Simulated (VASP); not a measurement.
OSZICAR of a VASP run on PbI2 (1T layered):

File OSZICAR:
```
       N       E                     dE             d eps       ncg     rms          rms(c)
DAV:   1     0.241801045088E+03    0.24180E+03   -0.11950E+04   432   0.138E+03
DAV:   2     0.203425728464E+02   -0.22146E+03   -0.21627E+03   500   0.323E+02
DAV:   3    -0.978465254113E+00   -0.21321E+02   -0.21150E+02   526   0.108E+02
DAV:   4    -0.181143757060E+01   -0.83297E+00   -0.83051E+00   584   0.261E+01
DAV:   5    -0.182937826151E+01   -0.17941E-01   -0.17939E-01   512   0.309E+00    0.337E+00
DAV:   6    -0.163962169755E+01    0.18976E+00   -0.51383E-01   538   0.500E+00    0.227E+00
DAV:   7    -0.163716770495E+01    0.24540E-02   -0.17519E-01   514   0.215E+00    0.103E+00
DAV:   8    -0.163999257567E+01   -0.28249E-02   -0.21917E-02   448   0.141E+00    0.204E-01
DAV:   9    -0.164011317145E+01   -0.12060E-03   -0.32494E-03   474   0.448E-01    0.852E-02
DAV:  10    -0.164025834259E+01   -0.14517E-03   -0.40274E-04   450   0.162E-01    0.292E-02
DAV:  11    -0.164028251419E+01   -0.24172E-04   -0.52879E-05   498   0.470E-02    0.122E-02
DAV:  12    -0.164028326205E+01   -0.74786E-06   -0.10181E-05   482   0.195E-02    0.425E-03
DAV:  13    -0.164028327935E+01   -0.17295E-07   -0.71447E-07   252   0.563E-03
   1 F= -.16402833E+01 E0= -.16402833E+01  d E =-.164028E+01
```

### Question
Which electronic solver shows in the log?

### Answer
It is blocked Davidson (ALGO = Normal, or the opening steps of other solvers). The INCAR had ALGO = Normal.

### Question
Can the final energy be trusted as converged?

### Answer
The run converged. It stopped with EDIFF = 1E-6, NELM = 100, NSW = 60 and EDIFFG = -0.02 after 1 ionic step (optB86b-vdW, plane waves, VASP's PBE PAW potentials (set 64)).

The compound is PbI2 in the 1T layered structure. It was relaxed first. The start is the result of an earlier pass.
